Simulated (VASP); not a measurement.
Calculation: LDA (Ceperley-Alder, Perdew-Zunger), VASP's LDA PAW potentials (set 64) (plane waves; VASP 6.6.1).

Input for VASP

INCAR:
```
# general
SYSTEM  = Ni3Al
PREC    = Accurate
ENCUT   = 500
LREAL   = .FALSE.
LASPH   = .TRUE.

# electronic loop
EDIFF   = 1E-6
NELM    = 100
ALGO    = Normal
LMAXMIX = 4

# smearing
ISMEAR  = 1
SIGMA   = 0.1

# spin
ISPIN   = 2
MAGMOM  = -0.0 3*0.2

# ions
IBRION  = 2
NSW     = 40
ISIF    = 3
EDIFFG  = -0.02
PSTRESS = 200

# output
LWAVE   = .FALSE.
LCHARG  = .FALSE.
LORBIT  = 10
```

File POSCAR:
```
Ni3Al
1.0
  3.3942736632   0.0000000000   0.0000000000
  0.0000000000   3.3942736632   0.0000000000
  0.0000000000   0.0000000000   3.3942736632
Al Ni
1 3
Cart
  0.0000000000   0.0000000000   0.0000000000
  0.0000000000   1.6971368316   1.6971368316
  1.6971368316   0.0000000000   1.6971368316
  1.6971368316   1.6971368316   0.0000000000
```

KPOINTS:
```
Automatic mesh
0
Gamma
9 9 9
0 0 0
```

POTCAR, in this order: Al Ni (LDA.64 set). Program: vasp_std.

Task: Estimate the energy per atom (σ→0), cell moment, pressure, band gap (on the k-mesh).

Result: 
```json
{
 "energy per atom (σ→0)": "-6.413 eV/atom",
 "cell_moment": "0.01 μB",
 "band gap (on the k-mesh)": "none (metal, semimetal or under 0.01 eV)",
 "pressure": "20.05 GPa"
}
```

OSZICAR:
```
...
DAV:   7    -0.257579768955E+02    0.40646E+01   -0.18767E+01  3080   0.748E+01    0.350E+00
DAV:   8    -0.256820296779E+02    0.75947E-01   -0.38853E-01  3180   0.615E+00    0.159E+00
DAV:   9    -0.256522910434E+02    0.29739E-01   -0.39697E-02  3776   0.291E+00    0.286E-01
DAV:  10    -0.256509683946E+02    0.13226E-02   -0.17683E-03  3172   0.439E-01    0.147E-01
DAV:  11    -0.256507641884E+02    0.20421E-03   -0.15849E-04  3592   0.132E-01    0.849E-02
DAV:  12    -0.256507625446E+02    0.16438E-05   -0.19259E-05  3024   0.551E-02    0.343E-02
DAV:  13    -0.256507624959E+02    0.48750E-07   -0.13537E-06  2200   0.171E-02
   1 F= -.20769187E+02 E0= -.20769207E+02  d E =-.207692E+02  mag=     0.0110
```

The compound is Ni3Al in the L1_2 structure. It was relaxed first under an external pressure of 20 GPa.
